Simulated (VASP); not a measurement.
# NaLuSe2 (CuAu-ordered zincblende type (invented)) (P-4m2) in VASP: a series of runs

The runs below take NaLuSe2 (CuAu-ordered zincblende type (invented)) through single point, relaxation of the atoms, with PBEsol.

All numbers are computed with VASP 6.6.1; they aren't measurements. Logs are shortened: lines on timing, memory, paths and dates and some standing lists are left out, and cuts for length are marked.

## 1. The cell of the first run

It takes space group P-4m2 (No. 115, tetragonal). The conventional cell has a = 4.336 Å, b = 4.336 Å, c = 6.885 Å, α = 90.00°, β = 90.00°, γ = 90.00°. Within 3.8 Å of Na (site symmetry -4m2) lie 4 Se at 2.89 Å. Within 3.5 Å of Lu (site symmetry -4m2) lie 4 Se at 2.66 Å. Within 3.5 Å of Se (site symmetry 2mm) lie 2 Lu at 2.66 Å and 2 Na at 2.89 Å.

## 2. Single point, PBEsol (strain hydro of +0.005, then relaxed in part)

Input file INCAR:

```
PREC     = Accurate       # precision mode
ENCUT    = 520            # plane-wave cutoff, eV
EDIFF    = 1E-6           # SCF threshold, eV
ISMEAR   = 0              # smearing method
SIGMA    = 0.01           # smearing width, eV
LREAL    = False          # projectors in reciprocal space
LASPH    = True           # aspherical terms in the spheres
NELM     = 80             # most SCF steps
ALGO     = Normal         # electronic algorithm
ISIF     = 2              # what is computed and relaxed
LWAVE    = False          # write WAVECAR
LCHARG   = True           # write CHGCAR
GGA      = PS             # functional
LELF     = True           # ELF
LVHAR    = True         
NBANDS   = 30             # bands
```

Input file KPOINTS:

```
regular mesh
0
Gamma
  4 4 4
```

Input file POSCAR:

```
NaLuSe2
1.0
    4.3361434107      0.0000000000      0.0000000000
    0.0000000000      4.3361434107      0.0000000000
    0.0000000000      0.0000000000      6.8848012734
Na Lu Se
1 1 2
Direct
    0.0000000000      0.0000000000      0.0000000000
    0.5000000000      0.5000000000      0.5000000000
    0.0000000000      0.5000000000      0.2766390143
    0.5000000000      0.0000000000      0.7233609857
```

Potentials or basis: VASP PAW PBE potentials, release 64 (Na_pv, Lu, Se).

Started as:

```sh
$ cat potpaw_PBE.64/Na_pv/POTCAR potpaw_PBE.64/Lu/POTCAR potpaw_PBE.64/Se/POTCAR > POTCAR
$ mpirun -np 1 vasp_std > vasp.out
```

OUTCAR:

```text
PREC = Accurate
   ENCUT = 520
   EDIFF = 1E-6
   ISMEAR = 0
   LREAL = False
   LASPH = True
   NELM = 80
   ISIF = 2
   GGA = PS

 ion  position               nearest neighbor table
   1  0.000  0.000  0.000-
   2  0.500  0.500  0.500-   3 2.66   4 2.66   4 2.66   3 2.66
   3  0.000  0.500  0.277-   2 2.66   2 2.66
   4  0.500  0.000  0.723-   2 2.66   2 2.66

  LATTYP: Found a simple tetragonal cell.
 ALAT       =     4.3361434107
 C/A-ratio  =     1.5877706573

  Lattice vectors:

 A1 = (   4.3361434107,   0.0000000000,   0.0000000000)
 A2 = (   0.0000000000,   4.3361434107,   0.0000000000)
 A3 = (   0.0000000000,   0.0000000000,   6.8848012734)

Analysis of symmetry for initial positions (statically):
=====================================================================
 Subroutine PRICEL returns:
 Original cell was already a primitive cell.

 Routine SETGRP: Setting up the symmetry group for a
 simple tetragonal supercell.

 Subroutine GETGRP returns: Found  8 space group operations
 (whereof  8 operations were pure point group operations)
 out of a pool of 16 trial point group operations.

The static configuration has the point symmetry D_2d.

Analysis of symmetry for dynamics (positions and initial velocities):
=====================================================================
 Subroutine PRICEL returns:
 Original cell was already a primitive cell.

 Routine SETGRP: Setting up the symmetry group for a
 simple tetragonal supercell.

 Subroutine GETGRP returns: Found  8 space group operations
 (whereof  8 operations were pure point group operations)
 out of a pool of 16 trial point group operations.

The dynamic configuration has the point symmetry D_2d.

 Subroutine INISYM returns: Found  8 space group operations
 (whereof  8 operations are pure point group operations),
 and found     1 'primitive' translations

----------------------------------------------------------------------------------------

                                     Primitive cell

  volume of cell :     129.4490

  direct lattice vectors                    reciprocal lattice vectors
     4.336143411  0.000000000  0.000000000     0.230619679  0.000000000  0.000000000
     0.000000000  4.336143411  0.000000000     0.000000000  0.230619679  0.000000000
     0.000000000  0.000000000  6.884801273     0.000000000  0.000000000  0.145247475

  length of vectors
     4.336143411  4.336143411  6.884801273     0.230619679  0.230619679  0.145247475

  position of ions in fractional coordinates (direct lattice)
     0.000000000  0.000000000  0.000000000
     0.500000000  0.500000000  0.500000000
     0.000000000  0.500000000  0.276639014
     0.500000000  0.000000000  0.723360986

  ion indices of the primitive-cell ions
   primitive index   ion index
                 1           1
                 2           2
                 3           3
                 4           4

----------------------------------------------------------------------------------------

 KPOINTS: regular mesh

Automatic generation of k-mesh.
 Grid dimensions read from file:
 generate k-points for:    4    4    4

 Generating k-lattice:

  Cartesian coordinates                     Fractional coordinates (reciprocal lattice)
     0.057654920  0.000000000  0.000000000     0.250000000  0.000000000  0.000000000
     0.000000000  0.057654920  0.000000000     0.000000000  0.250000000  0.000000000
     0.000000000  0.000000000  0.036311869     0.000000000  0.000000000  0.250000000

  Length of vectors
     0.057654920  0.057654920  0.036311869

  Shift w.r.t. Gamma in fractional coordinates (k-lattice)
     0.000000000  0.000000000  0.000000000

 Subroutine IBZKPT returns following result:
 ===========================================

 Found     18 irreducible k-points:

 Following reciprocal coordinates:
            Coordinates               Weight
  0.000000  0.000000  0.000000      1.000000
  0.250000  0.000000  0.000000      4.000000
  0.500000  0.000000  0.000000      2.000000
  0.250000  0.250000  0.000000      4.000000
  0.500000  0.250000  0.000000      4.000000
  0.500000  0.500000  0.000000      1.000000
[... 10 lines left out ...]
  0.500000  0.250000  0.500000      4.000000
  0.500000  0.500000  0.500000      1.000000
   k-points           NKPTS =     18   k-points in BZ     NKDIM =     18   number of bands    NBANDS=     30
   number of dos      NEDOS =    301   number of ions     NIONS =      4
   total plane-waves  NPLWV =  55296
   dimension x,y,z NGX =    32 NGY =   32 NGZ =   54
   dimension x,y,z NGXF=    64 NGYF=   64 NGZF=  108
   ions per type =               1   1   2
   NGX,Y,Z   is equivalent  to a cutoff of  12.27, 12.27, 13.04 a.u.
   NGXF,Y,Z  is equivalent  to a cutoff of  24.54, 24.54, 26.08 a.u.
 SYSTEM =  unknown system
   PREC   = accura    normal or accurate (medium, high low for compatibility)
   ISTART =      0    job   : 0-new  1-cont  2-samecut
   ICHARG =      2    charge: 1-file 2-atom 10-const
   ISPIN  =      1    spin polarized calculation?
   LNONCOLLINEAR =      F non collinear calculations
   LSORBIT =      F    spin-orbit coupling
   LASPH  =      T    aspherical Exc in radial PAW
   ENCUT  =  520.0 eV  38.22 Ry    6.18 a.u.   8.06  8.06 12.80*2*pi/ulx,y,z
   NELM   =     80;   NELMIN=  2; NELMDL= -5     # of ELM steps
   EDIFF  = 0.1E-05   stopping-criterion for ELM
   LREAL  =      F    real-space projection
   EDIFFG = 0.1E-04   stopping-criterion for IOM
   NSW    =      0    number of steps for IOM
   IBRION =     -1    ionic relax: 0-MD 1-quasi-New 2-CG
   NFREE  =      0    steps in history (QN), initial steepest desc. (CG)
   ISIF   =      2    stress and relaxation
   ISYM   =      2    0-nonsym 1-usesym 2-fastsym
   POTIM  = 0.5000    time-step for ionic-motion
   TEBEG  =    0.0;   TEEND  =   0.0 temperature during run
   PSTRESS=    0.0 pullay stress
   NELECT =      44.0000    total number of electrons
   NUPDOWN=      -1.0000    fix difference up-down
   EMIN   =  10.00;   EMAX   =-10.00  energy-range for DOS
   EFERMI =   0.00;   METHOD = LEGACY
   ISMEAR =     0;   SIGMA  =   0.01  broadening in eV -4-tet -1-fermi 0-gaus
   EFERMI_NEDOS =   21; number of points for ismear=-14 and -15
   IALGO  =     38    algorithm
   IMIX   =      4    mixing-type and parameters
     AMIX     =   0.40;   BMIX     =  1.00
     AMIX_MAG =   1.60;   BMIX_MAG =  1.00
  volume/ion in A,a.u.               =      32.36       218.39
  Fermi-wavevector in a.u.,A,eV,Ry     =   1.142509  2.159028 17.760039  1.305326
  Thomas-Fermi vector in A             =   2.279206
   LORBIT       =      0    0 simple, 1 ext, 2 COOP (PROOUT), +10 PAW based schemes
   GGA     = PS    functional components
   LHFCALC =     F    Hartree Fock is set to
   AEXX    =    0.0000 exact exchange contribution
   IVDW    =     0    specifies the selected vdW correction
   LEPSILON=     F    determine dielectric tensor
   LRPA    =     F    only Hartree local field effects (RPA)
 non-spin polarized calculation
 Gauss-broadening in eV      SIGMA  =   0.01
  energy-cutoff  :      520.00
  volume of cell :      129.45
 maximum number of plane-waves:      3544
   NGX = 17   NGY = 17   NGZ = 25

 number of electron      44.0000017 magnetization

 Free energy of the ion-electron system (eV)
  ---------------------------------------------------
  ext. energy  EPLUGINS =         0.00000000
  ---------------------------------------------------
  free energy    TOTEN  =       -19.46405784 eV

  energy without entropy =      -19.46405784  energy(sigma->0) =      -19.46405784

 E-fermi :  -0.1751     XC(G=0):  -8.0804

 val. band max:       -0.3598295456   @ k =   0.0000   0.0000   0.5000
 cond. band min:       2.2473005791   @ k =   0.0000   0.0000   0.0000
 fundamental gap:      2.6071301247
 Fermi energy:        -0.1750853838

 k-point     1 :       0.0000    0.0000    0.0000
  band No.  band energies     occupation
      1     -55.4396      2.00000
      2     -26.1875      2.00000
      3     -26.1095      2.00000
      4     -26.1095      2.00000
      5     -22.6451      2.00000
      6     -22.6451      2.00000
[... 22 lines left out ...]
     29       7.0936      0.00000
     30       7.1887      0.00000

 k-point     2 :       0.2500    0.0000    0.0000
  band No.  band energies     occupation
      1     -55.4394      2.00000
      2     -26.1845      2.00000
      3     -26.1293      2.00000
      4     -26.1085      2.00000
      5     -22.6478      2.00000
      6     -22.6449      2.00000
[... 22 lines left out ...]
     29       6.8768      0.00000
     30       7.2878      0.00000

 k-point     3 :       0.5000    0.0000    0.0000
  band No.  band energies     occupation
      1     -55.4392      2.00000
      2     -26.1805      2.00000
      3     -26.1500      2.00000
      4     -26.1075      2.00000
      5     -22.6505      2.00000
      6     -22.6448      2.00000
[... 22 lines left out ...]
     29       5.9814      0.00000
     30       6.0926      0.00000

 k-point     4 :       0.2500    0.2500    0.0000
  band No.  band energies     occupation
      1     -55.4392      2.00000
      2     -26.1815      2.00000
      3     -26.1288      2.00000
      4     -26.1275      2.00000
      5     -22.6477      2.00000
      6     -22.6476      2.00000
[... 22 lines left out ...]
     29       6.8987      0.00000
     30       7.7259      0.00000

 k-point     5 :       0.5000    0.2500    0.0000
  band No.  band energies     occupation
      1     -55.4389      2.00000
      2     -26.1776      2.00000
      3     -26.1488      2.00000
      4     -26.1271      2.00000
      5     -22.6503      2.00000
      6     -22.6475      2.00000
[... 22 lines left out ...]
     29       6.4884      0.00000
     30       6.8902      0.00000
[... 328 lines left out ...]
     29       5.4110      0.00000
     30       7.1155      0.00000

 k-point    16 :       0.2500    0.2500    0.5000
  band No.  band energies     occupation
      1     -55.4392      2.00000
      2     -26.1816      2.00000
      3     -26.1288      2.00000
      4     -26.1276      2.00000
      5     -22.6476      2.00000
      6     -22.6476      2.00000
[... 22 lines left out ...]
     29       6.0356      0.00000
     30       7.0721      0.00000

 k-point    17 :       0.5000    0.2500    0.5000
  band No.  band energies     occupation
      1     -55.4389      2.00000
      2     -26.1776      2.00000
      3     -26.1488      2.00000
      4     -26.1271      2.00000
      5     -22.6503      2.00000
      6     -22.6475      2.00000
[... 22 lines left out ...]
     29       5.9639      0.00000
     30       7.4040      0.00000

 k-point    18 :       0.5000    0.5000    0.5000
  band No.  band energies     occupation
      1     -55.4387      2.00000
      2     -26.1737      2.00000
      3     -26.1476      2.00000
      4     -26.1476      2.00000
      5     -22.6501      2.00000
      6     -22.6501      2.00000
[... 22 lines left out ...]
     29       6.5949      0.00000
     30       7.4563      0.00000

------------------------ aborting loop because EDIFF is reached ----------------------------------------

  FORCE on cell =-STRESS in cart. coord.  units (eV):
  Direction    XX          YY          ZZ          XY          YZ          ZX
  --------------------------------------------------------------------------------------
  -------------------------------------------------------------------------------------
  Total       -0.1827473     -0.1827473     -0.2066447      0.0000000      0.0000000      0.0000000
  in kB       -2.2618452     -2.2618452     -2.5576215      0.0000000      0.0000000      0.0000000
  external PRESSURE =      -2.3604373 kB  Pullay stress =       0.0000000 kB

 VOLUME and BASIS-vectors are now :
 -----------------------------------------------------------------------------
  energy-cutoff  :      520.00
  volume of cell :      129.45
      direct lattice vectors                 reciprocal lattice vectors
     4.336143411  0.000000000  0.000000000     0.230619679  0.000000000  0.000000000
     0.000000000  4.336143411  0.000000000     0.000000000  0.230619679  0.000000000
     0.000000000  0.000000000  6.884801273     0.000000000  0.000000000  0.145247475

 POSITION                                       TOTAL-FORCE (eV/Angst)
 -----------------------------------------------------------------------------------
      0.00000      0.00000      0.00000         0.000000     -0.000000      0.000000
      2.16807      2.16807      3.44240        -0.000000      0.000000      0.000000
      0.00000      2.16807      1.90460         0.000000     -0.000000     -0.028837
      2.16807      0.00000      4.98020         0.000000     -0.000000      0.028837
 -----------------------------------------------------------------------------------
    total drift:                                0.000000      0.000000     -0.000000

  FREE ENERGIE OF THE ION-ELECTRON SYSTEM (eV)
  ---------------------------------------------------
  free  energy   TOTEN  =       -19.4640578369 eV

  energy  without entropy=      -19.4640578369  energy(sigma->0) =      -19.46405784
```

Wall time 53 s (1 thread of Intel Xeon Platinum 8259CL at 2.50GHz (Skylake/Cascade Lake), shared host); peak memory 0.27 GiB.

What came out:

| Item | Value |
| --- | --- |
| Free energy | -19.4641 eV |
| Pressure | -0.2 GPa |
| Largest force | 0.029 eV/Å |
| Band gap on the k mesh | 2.61 eV (least direct gap 2.66 eV) |

Forces on the atoms (eV/Å):
```
Na   0.000  0.000  0.000
Lu   0.000  0.000  0.000
Se   0.000  0.000 -0.029
Se   0.000  0.000  0.029
```

Levels at points of the mesh, in eV from the valence-band top:
```csv
k point,band 18,band 19,band 20,band 21,band 22,band 23,band 24,band 25,band 26,band 27
"(0.00, 0.00, 0.00)",-1.11,-1.11,-1.07,-0.05,-0.05,2.61,3.62,3.68,4.47,6.69
"(0.50, 0.00, 0.00)",-1.59,-1.47,-0.97,-0.88,-0.11,4.02,4.31,4.58,4.62,5.55
"(0.50, 0.50, 0.00)",-1.95,-1.04,-0.64,-0.64,-0.48,2.75,2.75,4.06,4.26,5.07
"(0.00, 0.00, 0.50)",-1.78,-1.14,-1.14,0.00,0.00,3.17,4.12,4.47,4.69,4.81
"(0.50, 0.00, 0.50)",-1.83,-1.15,-0.98,-0.51,-0.10,4.10,4.39,4.51,4.67,5.17
"(0.50, 0.50, 0.50)",-1.75,-1.29,-0.84,-0.67,-0.67,2.94,2.94,4.53,4.58,4.73
```

Caveat: the cell differs from its parent crystal (strain hydro of +0.005, then relaxed in part); the PAW data sets were made with another functional, which shifts forces and pressure a little; spin-orbit coupling is left out, which moves the levels of the heavy elements. A k mesh can miss the band edges.

(Continued in part 2 of 2.)
